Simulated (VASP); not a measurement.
VASP ran on this input.

KPOINTS:
```
Regular mesh
0
G
 10 10 10
```

POSCAR:
```
Sn
1
    0.0000000000     3.1572570000     3.3144260000
    3.2057970000     0.0000000000     3.3144260000
    3.2057970000     3.1572570000     0.0000000000
Sn
2
Direct
  0.0000000000   0.0000000000   0.0000000000
  0.2450510000   0.2549490000   0.2549490000
```

### INCAR
```
ISIF = 2
LREAL = F   # projection in real space or not
LMAXMIX = 4
PREC = Accurate
LASPH = T   # aspherical one-centre terms
NELM = 100   # most electronic steps
ISMEAR = 0   # Gaussian
SIGMA = 0.05   # width (eV)
ALGO = Normal
EDIFF = 1E-6   # SCF stop (eV)
SYSTEM = Sn
LWAVE = F
LCHARG = F
ENCUT = 400   # plane-wave cut-off (eV)
GGA = PE
```

POTCAR, in this order: Sn_d (PBE.64 set). Program: vasp_std.

Question: Write an equivalent input for Quantum ESPRESSO's pw.x.

Answer: One equivalent input (not run):
```
&CONTROL
  calculation = 'scf'
  pseudo_dir = './pseudo'
  outdir = './out'
  tprnfor = .true.
  tstress = .true.
/
&SYSTEM
  ibrav = 0
  nat = 2
  ntyp = 1
  ecutwfc = 72
  occupations = 'smearing'
  smearing = 'gaussian'
  degauss = 0.003675
  input_dft = 'pbe'
/
&ELECTRONS
  conv_thr = 7.3e-08
  electron_maxstep = 100
/
ATOMIC_SPECIES
  Sn 118.710 Sn.upf
CELL_PARAMETERS angstrom
     0.0000000    3.1572570    3.3144260
     3.2057970    0.0000000    3.3144260
     3.2057970    3.1572570    0.0000000
ATOMIC_POSITIONS crystal
  Sn   0.0000000  0.0000000  0.0000000
  Sn   0.2450510  0.2549490  0.2549490
K_POINTS automatic
  10 10 10 0 0 0
```
What does not carry over: the potentials are each code's own (VASP's PAW set, PseudoDojo norm-conserving files in pw.x), so ENCUT and ecutwfc are chosen apart and not converted; conv_thr bounds pw.x's estimated SCF error, while EDIFF bounds the energy change between steps.

The compound is Sn in the diamond structure, grey tin, stable below 13 °C. The cell is strained on purpose from cubic to face-centred orthorhombic and was not relaxed, and atoms are displaced from their ideal sites. The run is one of a series of settings (KPOINTS 10×10×10 Γ-centred mesh against the base run), some of them coarse on purpose.
